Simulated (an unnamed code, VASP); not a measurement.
**C (C strained to the junction's net): VASP beside the unnamed code**

Wanted: the spread between two codes on one cell, functional and k mesh. Of the first pair: The structure shown is the start of the unnamed-code relaxation below; VASP solves that cell, so the two are compared at the walk's first step.

Calculated with the unnamed code; plane waves, with VASP 6.6.1 beside it; PBE with D3(BJ).

**1. Starting point**

The structure is trigonal, space group R-3m (No. 166). Conventional cell: a = 2.510 Å, b = 2.510 Å, c = 6.208 Å, α = 90.00°, β = 90.00°, γ = 120.00°. Nearest to C lie 4 C at 1.54 to 1.55 Å.

**2. The unnamed code: relaxation, PBE with D3(BJ)**

The unnamed code runs on its default PAW (the set named soft_2) files.

The two programs are compared at the cell with which this relaxation starts, whose forces are those of its first step.

Input file input.yaml:

```yaml
crystal:
  lattice:
    - [2.51, 0.0, 0.0]
    - [-1.255, 2.1737237635, 0.0]
    - [0.0, 0.0, 6.2080628731]
  atoms:
    - { symbol: C, position: [0.0, 0.0, 0.0] }
    - { symbol: C, position: [0.0, 0.0, 0.25] }
    - { symbol: C, position: [0.3333333333, 0.6666666667, 0.3333333333] }
    - { symbol: C, position: [0.3333333333, 0.6666666667, 0.5833333333] }
    - { symbol: C, position: [0.6666666667, 0.3333333333, 0.6666666667] }
    - { symbol: C, position: [0.6666666667, 0.3333333333, 0.9166666667] }
kpoints:
  mp_grid: { grid: [18, 18, 5] }
scf:
  occupations: { method: fermi_dirac, width: 0.1 }
  max_iter: 150
hamiltonian:
  xc: pbe
  dispersion: d3bj
relax:
  f_tol: 0.01
  max_steps: 40
  cell: { fix: [a, b, angles] }
```

Started as:

```bash
$ dft run input.yaml --threads 4 --pin off --max-ram 16384MiB --backend cpu --events-out ev --progress --plain --runs-dir out
```

Numbers of over 12 decimals in the logs are rounded to 6 here.

What it wrote:

```text
Engine: dft, aarch64-unknown-linux-gnu
Pseudopotentials: kind: paw
Pseudopotential: C, paw, valence charge 4, recommended cutoff 420 eV (normal), C.paw
Functional definition: PBE
  parameter kappa = 0.804
  parameter beta = 0.066725
  exchange = pbe_x(kappa = kappa, mu = beta*pi^2/3)
  correlation = pbe_c(beta = beta)
Crystal: 6 atoms, lattice volume = 33.871 Å³
Basis set: ecut = 420 eV, 675 PW (Γ), exchange–correlation on 36×36×90 points (8 copies of the dense FFT grid, shifted against one another)
Bands: 18, of which v1, the nominal top of the filled ones, is band 12 counted from 1 (11 counted from 0)
Symmetry: 36 space group operations
Space group: R-3m (ITA 166), of the structure as read, at distance tolerance 3.2e-5 Å
k-points: 165 of 1620
Non-local potential: C, projectors of the file, l = 0: 2, l = 1: 2, l = 2: 1
PAW form: soft (Blöchl's): semilocal exchange-correlation on the pseudo side does not see the compensation charge
PAW one-centre angular grid: C, 110 points (default); XC on 64 Gauss nodes
Initial density: superposition of atomic densities (neutral atoms: chi_scale 0, normalization atom), corrected by the library's trained network
Initial wavefunctions: pseudopotential atomic-orbital guess
Functional: x = pbe(κ = 0.804, μ = 0.219515), c = pbe(β = 0.066725)
SCF iter   1: F=—  HF=-1505.989296 eV  |F-HF|=—  |Δ(HF+E_count)|=         —  Δρ=1.79e-3  dr2=2.70e-4  ethr=1.77e-3  ⟨swp⟩=5.4  Hψ=14854  notcnv=0
preconditioner: auto → none  [insulator: Δε(μ)=4.179 eV  Ē_g=17.153 eV  σ=0.100 eV  W_gap=1.00  n_scr=4 (ndim 8)  ℏωp=31.3 eV  f_vac=0.000  D(μ)=0.00/eV (n_scr^D=0)  ε∞_Penn≈4.3]
SCF iter   2: F=—  HF=-1505.989351 eV  |F-HF|=—  |Δ(HF+E_count)|=   5.48e-5  Δρ=8.62e-4  dr2=5.03e-5  ethr=1.12e-6  ⟨swp⟩=2.3  Hψ=6165  notcnv=0
SCF iter   3: F=—  HF=-1505.989520 eV  |F-HF|=—  |Δ(HF+E_count)|=   1.69e-4  Δρ=8.72e-5  dr2=5.04e-7  ethr=2.09e-7  ⟨swp⟩=2.1  Hψ=4527  notcnv=0
iter 4 did not close the SCF: its close was put off for the readings that it lacked (scf_convergence_deferred on its scf_iter line)
SCF iter   4: F=-1505.989522 eV  HF=-1505.989522 eV  |F-HF|=3.81e-9  |Δ(HF+E_count)|=   1.69e-6  Δρ=4.96e-6  dr2=2.10e-9  ethr=2.10e-9  ⟨swp⟩=2.0  Hψ=4690  notcnv=0
iter 5 did not close the SCF: its close was put off for the readings that it lacked (scf_convergence_deferred on its scf_iter line)
SCF iter   5: F=-1505.989522 eV  HF=-1505.989522 eV  |F-HF|=4.33e-10  |Δ(HF+E_count)|=   3.46e-9  Δρ=1.19e-6  dr2=1.27e-10  ethr=8.76e-12  ⟨swp⟩=2.0  Hψ=4574  notcnv=0
SCF iter   6: F=-1505.989522 eV  HF=-1505.989522 eV  |F-HF|=0.00e0  |Δ(HF+E_count)|=  4.73e-10  Δρ=7.33e-8  dr2=5.95e-13  ethr=1.00e-12  ⟨swp⟩=1.0  Hψ=7942  notcnv=0
SCF 1 converged in 6 iterations: F = -1505.989522 eV  dr2 = 5.95e-13
  greatest PAW one-centre occupation: 0.645 electrons in one spin orbital (limit 2), on the C atom at site 5 (counted from 0), in its partial waves of l = 0
relax step   1: F+E_penalty+E_count = -1505.98952191 eV  Δ(F+E_penalty+E_count) = +0.000e0 eV  max|allowed force component| = 2.982e-2 eV/Å  Δτ_max = 0.0000 Å  P = -1.525 GPa  Ω = 33.871 Å³  fix = [a, b, alpha, beta, gamma]  reactions: a +2.154, b +2.154 GPa  (6 SCF iters, dr2 threshold 1.00e-7 eV, accepted)
[...]
relax step   5: F+E_penalty+E_count = -1505.99665625 eV  Δ(F+E_penalty+E_count) = +1.422e-3 eV  max|allowed force component| = 2.763e-4 eV/Å  Δτ_max = 0.0000 Å  P = +1.679 GPa  Ω = 33.623 Å³  fix = [a, b, alpha, beta, gamma]  reactions: a +2.575, b +2.575 GPa  stress off target by 1.12e-1 GPa on what of the cell is left free  SCF on the basis re-selected at this cell (its energy is not comparable with the rows above)  (8 SCF iters)
[...]
relax step   6: F+E_penalty+E_count = -1505.99667698 eV  Δ(F+E_penalty+E_count) = -2.073e-5 eV  max|allowed force component| = 2.964e-5 eV/Å  Δτ_max = 0.0000 Å  P = +1.720 GPa  Ω = 33.620 Å³  energy of the carried Pulay correction = +1.966e-5 eV  fix = [a, b, alpha, beta, gamma]  reactions: a +2.581, b +2.581 GPa  (7 SCF iters, dr2 threshold 3.15e-8 eV, accepted)
[...]
relax step   7: F+E_penalty+E_count = -1505.99662567 eV  Δ(F+E_penalty+E_count) = +5.131e-5 eV  max|allowed force component| = 3.722e-5 eV/Å  Δτ_max = 0.0000 Å  P = +1.719 GPa  Ω = 33.620 Å³  fix = [a, b, alpha, beta, gamma]  reactions: a +2.581, b +2.581 GPa  stress off target by 4.35e-3 GPa on what of the cell is left free  SCF on the basis re-selected at this cell (its energy is not comparable with the rows above)  (7 SCF iters)
basis re-selected at this cell: Δ(F+E_penalty+E_count) = +5.131e-5 eV, ΔP = -0.001 GPa vs the last step (what re-selecting the basis moved, of the pressure what is left beyond the Pulay correction that the steps carried, after the strain that the cell walked since its last selection, with what the two solves' SCF thresholds leave and, on support functions, any second-order correction that the steps lacked; it is no m [...]
SCF converged after 7 iterations
Free energy (F): -1505.996626 eV
Harris-Foulkes:  -1505.996626 eV  (|F-HF|=2.27e-13)
Internal energy: -1505.996626 eV  (E = F + TS)
E sigma→0 (E₀):  -1505.996626 eV
Fermi energy:    15.608485 eV
--- Per-component energies (eV) ---
  E_band       = 107.603991
  E_kinetic    = 556.134542
  E_local      = -364.543493  (includes V_loc(G=0)·N_el)
  E_nonlocal   = 160.399285
  E_hartree    = 79.797996
  E_xc         = -292.949558
  E_vxc        = -363.732301  (∫ρ·V_xc dr)
  E_paw        = -595.552774  (= ΣΔE_a)
  E_vpaw       = -40.250082  (= ΣTr[D̂ρ^β])
  E_aug_tail   = 0.000048  (compensation charges beyond the density's cutoff)
  E_ewald      = -1048.120703
  E_disp       = -1.161969  (pairwise vdW)
  E_smearing   = -0.000000  (= −TS)
  E_closure    = -0.000000  (closes the sum)
  Σ components = -1505.996626   (vs F -1505.996626, Δ=0.00e0)
--- Forces (eV/Å), atoms counted from 1 ---
  atom   1  C     -0.00000000     0.00000000     0.00003722
  atom   2  C     -0.00000000    -0.00000000    -0.00003722
  atom   3  C     -0.00000000     0.00000000     0.00003722
  atom   4  C      0.00000000    -0.00000000    -0.00003722
  atom   5  C     -0.00000000     0.00000000     0.00003722
  atom   6  C      0.00000000    -0.00000000    -0.00003722
  max |Σ_I F_I| component: 3.70e-17 eV/Å
--- Stress (GPa, compression-positive) ---
        2.580532      -0.000000       0.000000
       -0.000000       2.580532       0.000000
        0.000000       0.000000      -0.004346
  P = ⅓ Tr σ = 1.7189 GPa (17.189 kbar)
--- Relaxed structure (5 steps of the walk, 5 accepted, 2 SCFs on fresh bases) ---
  F+E_penalty+E_count = -1505.99662567 eV   max|allowed force component| = 3.722e-5 eV/Å   (the final SCF, on the basis selected at the relaxed cell)
  cell:  # Å, volume = 33.6200 Å³
    - [2.510000, 0, 0]
    - [-1.255000, 2.173724, 0]
    - [0, 0, 6.161966]
  atoms:
    - { symbol: C, position: [0, 0, 1.919021804426229e-5] }
    - { symbol: C, position: [0, 0, 0.249981] }
    - { symbol: C, position: [0.333333, 0.666667, 0.333353] }
    - { symbol: C, position: [0.333333, 0.666667, 0.583314] }
    - { symbol: C, position: [0.666667, 0.333333, 0.666686] }
    - { symbol: C, position: [0.666667, 0.333333, 0.916647] }
```

The job ended after 7.6 s (4 threads of Arm Neoverse V2, shared host; peak memory 0.38 GiB).

Reading the cycles: dr2 is the Hartree energy of the density residual (eV), the measure of convergence; HF is the Harris–Foulkes estimate of the energy, which meets the free energy F at convergence.

**3. VASP: single point, PBE with D3(BJ), start cell, pair 1**

The same cell, functional, mesh and smearing now go to VASP, with its own data sets.

Lines of VASP's logs that name or quote its potential files are left out.

Input file INCAR:

```
SYSTEM = C
PREC = Accurate
ENCUT = 520
EDIFF = 1E-06
NELM = 120
ISMEAR = -1
SIGMA = 0.1
LREAL = .FALSE.
ALGO = Normal
GGA = PE
IVDW = 12
NBANDS = 18
LORBIT = 11
LWAVE = .FALSE.
LCHARG = .FALSE.
ISIF = 2
LASPH = .TRUE.
GGA_COMPAT = .FALSE.
EFERMI = MIDGAP
KPAR = 2
```

Input file POSCAR:

```
C
1.0
    2.5100000000      0.0000000000      0.0000000000
   -1.2550000000      2.1737240000      0.0000000000
    0.0000000000      0.0000000000      6.2080630000
C
6
Direct
    0.0000000000      0.0000000000      0.0000000000
    0.0000000000      0.0000000000      0.2500000403
    0.3333332567      0.6666665133      0.3333332796
    0.3333332567      0.6666665133      0.5833333199
    0.6666667433      0.3333334867      0.6666667204
    0.6666667433      0.3333334867      0.9166665995
```

Input file KPOINTS:

```
Automatic mesh
0
Gamma
18 18 5
0 0 0
```

Potentials, in the order of the species: C (PBE family, release 64).

Started as:

```bash
$ mpirun -np 2 vasp_std
```

What it wrote:

```text
[banner, memory and clock lines left out]
running    2 mpi-ranks, on    1 nodes
 distrk:  each k-point on    1 cores,    2 groups
 distr:  one band on    1 cores,    1 groups

 POSCAR found type information on POSCAR C
 POSCAR found :  1 types and       6 ions
 LDA part: xc-table for (Slater+PW92), standard interpolation
 POSCAR, INCAR and KPOINTS ok, starting setup
 FFT: planning ... GRIDC
 FFT: planning ... GRID_SOFT
 FFT: planning ... GRID
 WAVECAR not read
 entering main loop
       N       E                     dE             d eps       ncg     rms          rms(c)
DAV:   1     0.529846134045E+02    0.52985E+02   -0.13551E+04  5940   0.132E+03
DAV:   2    -0.533181209362E+02   -0.10630E+03   -0.10236E+03  7574   0.232E+02
DAV:   3    -0.564698691833E+02   -0.31517E+01   -0.31420E+01  8382   0.397E+01
DAV:   4    -0.564894852669E+02   -0.19616E-01   -0.19596E-01  8304   0.324E+00
DAV:   5    -0.564897199419E+02   -0.23467E-03   -0.23457E-03  8356   0.316E-01    0.969E+00
DAV:   6    -0.550302958168E+02    0.14594E+01   -0.99814E-01  6714   0.652E+00    0.580E+00
DAV:   7    -0.545409777580E+02    0.48932E+00   -0.11912E+00  7156   0.732E+00    0.127E+00
DAV:   8    -0.545443095539E+02   -0.33318E-02   -0.22662E-02  7934   0.104E+00    0.676E-02
DAV:   9    -0.545444142846E+02   -0.10473E-03   -0.29678E-04  8274   0.131E-01    0.285E-02
DAV:  10    -0.545444714849E+02   -0.57200E-04   -0.55437E-05  7466   0.663E-02    0.627E-03
DAV:  11    -0.545444710028E+02    0.48208E-06   -0.35400E-07  7338   0.467E-03
   1 F= -.55697663E+02 E0= -.55697663E+02  d E =-.721111E-10
```

Hardware: 2 MPI ranks of AMD EPYC 9R45 (Zen 5), shared host.

(Continued in part 2 of 2.)

[Lines on the potential files, build, host, timing and source positions are cut from VASP's logs without a mark.]

[Logs are printed without paths, hosts, clocks, repeated set-up lines and the standing remarks that a program may print on its own settings, such as how far it seeks lower states.]

[Hosts, paths, dates, database ids (printed as entryN), source tags and the programs' standing remarks are cut or masked in the printed files.]

[VASP runs that did not converge can be left out without a line of their own.]
